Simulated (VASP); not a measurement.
# BH₃O₃: training a force field on the fly along a reaction coordinate

BH₃O₃, molecule in box, 7 atoms in the cell. PBE, machine-learned force field trained on the fly; PAW potentials O, B, H (PBE set).

## Input

INCAR.step1:
```
SYSTEM = BH3O3
  ALGO = Fast
  ANDERSEN_PROB = 0.1
  EDIFF = 1E-5
  ENCUT = 400
  IBRION = 0
  INCREM = 0.0
  ISIF = 2
  ISMEAR = 0
  ISYM = 0
  LCHARG = .FALSE.
  LREAL = .FALSE.
  LWAVE = .FALSE.
  MDALGO = 1
  ML_CTIFOR = 1E-6
  ML_ICRITERIA = 0
  ML_LMLFF = .TRUE.
  ML_MODE = train
  ML_NMDINT = 1
  ML_WTSIF = 1E-10
  NELM = 100
  NELMIN = 4
  NSW = 160
  POTIM = 0.7
  PREC = Normal
  RANDOM_SEED = 993437 0 0
  SIGMA = 0.05
  TEBEG = 300
```

INCAR.step2, as INCAR.step1 but for:
```
- INCREM = 0.0
- ML_CTIFOR = 1E-6
- ML_ICRITERIA = 0
- ML_NMDINT = 1
- NSW = 160
- RANDOM_SEED = 993437 0 0
- TEBEG = 300
+ INCREM = 0.0015707963
+ ML_CTIFOR = 0.02
+ ML_NMDINT = 2
+ NSW = 4000
+ RANDOM_SEED = 680414 0 0
+ TEBEG = 390
```

INCAR.step3, as INCAR.step2 but for:
```
- INCREM = 0.0015707963
- RANDOM_SEED = 680414 0 0
+ INCREM = -0.0015707963
+ RANDOM_SEED = 960269 0 0
```

INCAR.step4:
```
SYSTEM = BH3O3
  ALGO = Fast
  EDIFF = 1E-5
  ENCUT = 400
  ISMEAR = 0
  ISYM = 0
  LCHARG = .FALSE.
  LREAL = .FALSE.
  LWAVE = .FALSE.
  ML_LMLFF = .TRUE.
  ML_MODE = refit
  ML_WTSIF = 1E-10
  NELM = 100
  NELMIN = 4
  PREC = Normal
  SIGMA = 0.05
```

INCAR.step5:
```
SYSTEM = BH3O3
  ANDERSEN_PROB = 0.014
  ENCUT = 400
  IBRION = 0
  INCREM = 0.0017453293
  ISIF = 2
  ISMEAR = 0
  ISYM = 0
  LBLUEOUT = .TRUE.
  LCHARG = .FALSE.
  LWAVE = .FALSE.
  MDALGO = 1
  ML_LMLFF = .TRUE.
  ML_MODE = run
  ML_OUTBLOCK = 10
  NSW = 3600
  NWRITE = 0
  POTIM = 0.7
  PREC = Normal
  RANDOM_SEED = 255172 0 0
  SIGMA = 0.05
  TEBEG = 300
```

INCAR.step6:
```
SYSTEM = BH3O3
  ENCUT = 400
  IBRION = -1
  ISMEAR = 0
  ISYM = 0
  LCHARG = .FALSE.
  LWAVE = .FALSE.
  ML_LMLFF = .TRUE.
  ML_MODE = run
  NSW = 0
  NWRITE = 2
  PREC = Normal
  SIGMA = 0.05
```

INCAR.step7:
```
SYSTEM = BH3O3
  ALGO = Fast
  EDIFF = 1E-5
  ENCUT = 400
  ISMEAR = 0
  ISYM = 0
  LCHARG = .FALSE.
  LREAL = .FALSE.
  LWAVE = .FALSE.
  NELM = 100
  NELMIN = 4
  PREC = Normal
  SIGMA = 0.05
```

KPOINTS:
```
k-points
0
Gamma
  1 1 1
```

ICONST:
```
T 5 1 4 2 0
```

POSCAR.step1:
```
BH3O3
1.0
    9.0000000000      0.0000000000      0.0000000000
    0.0000000000      8.5000000000      0.0000000000
    0.0000000000      0.0000000000      9.5000000000
O B H
3 1 3
Direct
    0.3872888900      0.5891058900      0.5522105200
    0.5662777800      0.4394705900      0.6657052600
    0.5773333300      0.4498235200      0.4188105300
    0.5092333300      0.4938823600      0.5424000000
    0.3486555500      0.6262823500      0.4644842100
    0.6513444500      0.3737176500      0.6503789400
    0.5339777800      0.4904823500      0.3342947400
```

POSCAR.step6:
```
BH3O3
   1.00000000000000
     9.0000000000000000    0.0000000000000000    0.0000000000000000
     0.0000000000000000    8.5000000000000000    0.0000000000000000
     0.0000000000000000    0.0000000000000000    9.5000000000000000
  O               B               H
     3     1     3
Direct
  0.3843641800    0.5630188400    0.4883011700
  0.4863037500    0.4075108100    0.6605074600
  0.6513207700    0.5066128200    0.4853225700
  0.5126284800    0.4922164000    0.5409981500
  0.3865718000    0.5776074300    0.3829681400
  0.5701105100    0.3710004700    0.7100476800
  0.6831714000    0.5800058000    0.4128189900
```

POSCAR.step8:
```
BH3O3
   1.00000000000000
     9.0000000000000000    0.0000000000000000    0.0000000000000000
     0.0000000000000000    8.5000000000000000    0.0000000000000000
     0.0000000000000000    0.0000000000000000    9.5000000000000000
  O               B               H
     3     1     3
Direct
  0.3863485900    0.5914698600    0.5282835400
  0.4906099200    0.3469858300    0.5990405400
  0.6550469100    0.5391711600    0.4987869500
  0.5064614400    0.4948095700    0.5436406700
  0.2866162900    0.5622727000    0.5546587400
  0.5859388600    0.2922328700    0.6008163800
  0.6737028000    0.6383233200    0.4501141100
```

Commands (each step's output is kept before the next begins):
```
cat potpaw_PBE.64/O/POTCAR potpaw_PBE.64/B/POTCAR potpaw_PBE.64/H/POTCAR > POTCAR
cp INCAR.step1 INCAR
cp POSCAR.step1 POSCAR
mpirun -np 4 vasp_gam > vasp.out
cp ML_ABN ../ML_AB
cp CONTCAR POSCAR
cp ../ML_AB ML_AB
cp INCAR.step2 INCAR
mpirun -np 4 vasp_gam > vasp.out
cp ML_ABN ../ML_AB
cp CONTCAR POSCAR
cp ../ML_AB ML_AB
cp INCAR.step3 INCAR
mpirun -np 4 vasp_gam > vasp.out
cp ML_ABN ../ML_AB
cp ML_FFN ../ML_FF.bayes
cp CONTCAR POSCAR
cp ../ML_AB ML_AB
cp INCAR.step4 INCAR
mpirun -np 4 vasp_gam > vasp.out
cp ML_FFN ../ML_FF
cp ../ML_FF ML_FF
cp INCAR.step5 INCAR
mpirun -np 4 vasp_gam > vasp.out
cp XDATCAR ../XDATCAR.path
# POSCAR: frame 29 of ../XDATCAR.path
cp INCAR.step6 INCAR
cp POSCAR.step6 POSCAR
mpirun -np 4 vasp_gam > vasp.out
rm ML_AB
# POSCAR: frame 29 of ../XDATCAR.path
cp INCAR.step7 INCAR
mpirun -np 4 vasp_gam > vasp.out
# POSCAR: frame 180 of ../XDATCAR.path
cp INCAR.step6 INCAR
cp POSCAR.step8 POSCAR
mpirun -np 4 vasp_gam > vasp.out
# POSCAR: frame 180 of ../XDATCAR.path
cp INCAR.step7 INCAR
mpirun -np 4 vasp_gam > vasp.out
```

## Result

- Force error of the fit (eV/Å): 0.007
- Energy error of the fit (eV/atom): 0.0001
- DFT steps: 1072

The training runs are MD at 300 to 390 K, 5.7 ps in all.

Reaction coordinate: torsion H5-O1-B4-O2.

Between a frame near the start and one halfway, the force field gives -0.169 eV and DFT -0.164 eV.

ICONST:
```
T 5 1 4 2 0
```

ML_LOGFILE.step1:
```
# STATUS This line describes the overall status of each step.
# STATUS
# STATUS nstep ..... MD time step or input structure counter
# STATUS state ..... One-word description of step action
# STATUS             - "accurate"  (1) : Errors are low, force field is used
# STATUS             - "threshold" (2) : Errors exceeded threshold, structure is sampled from ab initio
# STATUS             - "learning"  (3) : Stored configurations are used for training force field
# STATUS             - "critical"  (4) : Errors are high, ab initio sampling and learning is enforced
# STATUS             - "predict"   (5) : Force field is used in prediction mode only, no error checking
# STATUS             - "predfast"  (6) : Prediction mode only, no error checking, no error estimates
# STATUS             - "interval"  (7) : Errors exceeded threshold, but too close to last sampling (ML_NMDINT)
# STATUS is ........ Integer representation of above one-word description (integer in parenthesis)
# STATUS doabin .... Perform ab initio calculation (T/F)
# STATUS iff ....... Force field available (T/F, False after startup hints to possible convergence problems)
[... 34 lines left out ...]
BEEF                  157   1.04534032E-05   1.54129035E-02   7.15774589E-03   1.00000000E-06   8.40614827E-02   4.59464203E-02
BEEF                  158   1.09582810E-05   1.64449129E-02   7.42583200E-03   1.00000000E-06   8.86014762E-02   4.70182919E-02
BEEF                  159   1.14402129E-05   1.68280498E-02   7.73954587E-03   1.00000000E-06   9.29003224E-02   4.85484998E-02
BEEF                  160   1.16740941E-05   1.60843074E-02   7.74574357E-03   1.00000000E-06   9.33567364E-02   4.88182498E-02
ERR                   157   9.43356998E-05   2.22993880E-02   3.15784582E+00
ERR                   158   9.06151412E-05   2.22171728E-02   3.15467916E+00
ERR                   159   8.89373864E-05   2.24736573E-02   3.15202469E+00
ERR                   160   8.87946919E-05   2.24677730E-02   3.15474219E+00
```

ML_LOGFILE.step2:
```
# STATUS This line describes the overall status of each step.
# STATUS
# STATUS nstep ..... MD time step or input structure counter
# STATUS state ..... One-word description of step action
# STATUS             - "accurate"  (1) : Errors are low, force field is used
# STATUS             - "threshold" (2) : Errors exceeded threshold, structure is sampled from ab initio
# STATUS             - "learning"  (3) : Stored configurations are used for training force field
# STATUS             - "critical"  (4) : Errors are high, ab initio sampling and learning is enforced
# STATUS             - "predict"   (5) : Force field is used in prediction mode only, no error checking
# STATUS             - "predfast"  (6) : Prediction mode only, no error checking, no error estimates
# STATUS             - "interval"  (7) : Errors exceeded threshold, but too close to last sampling (ML_NMDINT)
# STATUS is ........ Integer representation of above one-word description (integer in parenthesis)
# STATUS doabin .... Perform ab initio calculation (T/F)
# STATUS iff ....... Force field available (T/F, False after startup hints to possible convergence problems)
[... 34 lines left out ...]
BEEF                 3997   1.93214101E-05   1.10797785E-02   5.25744379E-03   1.14365832E-02   5.69700078E-02   3.44863970E-02
BEEF                 3998   1.90765622E-05   1.06014576E-02   5.01810632E-03   1.14365832E-02   5.60578509E-02   3.40871905E-02
BEEF                 3999   1.96274203E-05   1.05012479E-02   5.02477153E-03   1.14365832E-02   5.65708535E-02   3.43947138E-02
BEEF                 4000   2.01124753E-05   1.05571748E-02   5.14090149E-03   1.14651671E-02   5.80649326E-02   3.50816934E-02
ERR                  3968   2.58254713E-04   2.59882184E-02   3.31175768E+00
ERR                  3978   2.56810401E-04   2.59649967E-02   3.30727315E+00
ERR                  3988   2.56156884E-04   2.59559668E-02   3.30812369E+00
ERR                  4000   2.56716407E-04   2.59644265E-02   3.30561626E+00
```

ML_LOGFILE.step3:
```
# STATUS This line describes the overall status of each step.
# STATUS
# STATUS nstep ..... MD time step or input structure counter
# STATUS state ..... One-word description of step action
# STATUS             - "accurate"  (1) : Errors are low, force field is used
# STATUS             - "threshold" (2) : Errors exceeded threshold, structure is sampled from ab initio
# STATUS             - "learning"  (3) : Stored configurations are used for training force field
# STATUS             - "critical"  (4) : Errors are high, ab initio sampling and learning is enforced
# STATUS             - "predict"   (5) : Force field is used in prediction mode only, no error checking
# STATUS             - "predfast"  (6) : Prediction mode only, no error checking, no error estimates
# STATUS             - "interval"  (7) : Errors exceeded threshold, but too close to last sampling (ML_NMDINT)
# STATUS is ........ Integer representation of above one-word description (integer in parenthesis)
# STATUS doabin .... Perform ab initio calculation (T/F)
# STATUS iff ....... Force field available (T/F, False after startup hints to possible convergence problems)
[... 34 lines left out ...]
BEEF                 3997   1.75694562E-05   7.80976019E-03   3.83493694E-03   2.00000000E-02   4.80622841E-02   2.92733194E-02
BEEF                 3998   1.74572844E-05   7.80398171E-03   3.77328973E-03   2.00000000E-02   4.83043098E-02   2.91006523E-02
BEEF                 3999   1.75767574E-05   7.92595831E-03   3.86982363E-03   2.00000000E-02   4.85126680E-02   2.94710432E-02
BEEF                 4000   1.66924999E-05   7.55811981E-03   3.73859068E-03   2.00000000E-02   4.87719649E-02   2.95067035E-02
ERR                   945   2.53205109E-04   2.58701773E-02   3.30141768E+00
ERR                  1043   2.63285080E-04   2.58430873E-02   3.28610018E+00
ERR                  3810   2.66272773E-04   2.58876271E-02   3.27974709E+00
ERR                  4000   2.68760919E-04   2.58738444E-02   3.27951589E+00
```

ML_LOGFILE.step4:
```
# STATUS This line describes the overall status of each step.
# STATUS
# STATUS nstep ..... MD time step or input structure counter
# STATUS state ..... One-word description of step action
# STATUS             - "accurate"  (1) : Errors are low, force field is used
# STATUS             - "threshold" (2) : Errors exceeded threshold, structure is sampled from ab initio
# STATUS             - "learning"  (3) : Stored configurations are used for training force field
# STATUS             - "critical"  (4) : Errors are high, ab initio sampling and learning is enforced
# STATUS             - "predict"   (5) : Force field is used in prediction mode only, no error checking
# STATUS             - "predfast"  (6) : Prediction mode only, no error checking, no error estimates
# STATUS             - "interval"  (7) : Errors exceeded threshold, but too close to last sampling (ML_NMDINT)
# STATUS is ........ Integer representation of above one-word description (integer in parenthesis)
# STATUS doabin .... Perform ab initio calculation (T/F)
# STATUS iff ....... Force field available (T/F, False after startup hints to possible convergence problems)
[... 20 lines left out ...]
# BEEF bee_ave_stress ... Bayesian error estimate of stresses (average) (kB)
# BEEF              nstep       bee_energy    bee_max_force    bee_ave_force        threshold   bee_max_stress   bee_ave_stress
# BEEF                  2                3                4                5                6                7                8
# SPRSC This line shows the results of sparsification regarding the number
# SPRSC of reference structures and local reference configurations.
# SPRSC
STATUS                  0  learning  3      T      F         0         0
STATUS                  1  accurate  1      F      T         1         1
SPRSC                   0      1070      1070 O        649       649 B        151       151 H        631       631
ERR                     0   1.05560093E-04   7.01483342E-03   3.26484731E+00
```

Limits: the nuclei move classically.

VASP 6.6.1 took 4179 s on 4 cores (Intel Xeon Platinum 8488C (Sapphire Rapids)), a shared host.
